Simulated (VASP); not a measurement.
All values below come from r2SCAN meta-GGA, VASP's PBE PAW potentials (set 64) (plane waves; VASP 6.6.1).

VASP ran on this input.

### KPOINTS
```
Regular mesh
0
Gamma
 7 7 7
```

### POSCAR
```
SiS2
1
   -2.7718870227     2.7718870227     4.3566618134
    2.7718870227    -2.7718870227     4.3566618134
    2.7718870227     2.7718870227    -4.3566618134
Si S
2 4
Direct
  0.7500000000   0.2500000000   0.5000000000
  0.0000000000   0.0000000000   0.0000000000
  0.0927800569   0.1250000000   0.4677800569
  0.8750000000   0.3427800569   0.9677800569
  0.6572199431   0.6250000000   0.5322199431
  0.3750000000   0.9072199431   0.0322199431
```

**INCAR**
```
! general
SYSTEM =SiS2
PREC   =Accurate
ENCUT  =400   ! plane-wave cut-off (eV)
LREAL  =F   ! projection in real space or not
LASPH  =T
NBANDS =60

! electronic loop
EDIFF  =1E-7
NELM   =100   ! most electronic steps
ALGO   =Normal   ! blocked Davidson
LMIXTAU=T

! smearing
ISMEAR =0   ! Gaussian
SIGMA  =0.01   ! width (eV)

! functional
METAGGA=R2SCAN

! output
LWAVE  =F
LCHARG =F
NEDOS  =1001

! other
LOPTICS=T
LPEAD  =T
CSHIFT =0.1
```

POTCAR, in this order: Si S (PBE.64 set). Program: vasp_std.

### Question
Estimate the energy per atom (σ→0).

### Answer

```json
{
  "energy per atom (σ→0)": "-9.010 eV/atom"
}
```

**OSZICAR**
```
...
DAV:  15    -0.540576029423E+02   -0.21073E-03   -0.32387E-04  5116   0.711E-02    0.208E-02
DAV:  16    -0.540577209607E+02   -0.11802E-03   -0.48453E-05  5228   0.276E-02    0.491E-03
DAV:  17    -0.540577285881E+02   -0.76273E-05   -0.57312E-06  5752   0.856E-03    0.387E-03
DAV:  18    -0.540577317184E+02   -0.31303E-05   -0.20181E-06  5148   0.564E-03    0.224E-03
DAV:  19    -0.540577347878E+02   -0.30694E-05   -0.64769E-07  5232   0.315E-03    0.969E-04
DAV:  20    -0.540577348791E+02   -0.91332E-07   -0.16197E-07  5528   0.155E-03
   1 F= -.54057735E+02 E0= -.54057735E+02  d E =-.684199E-20
 imaginary and real dielectric function
```

The structure comes from a computed database's SiS2 entry (I-42d); how it stands against other phases isn't given here. It was relaxed first.
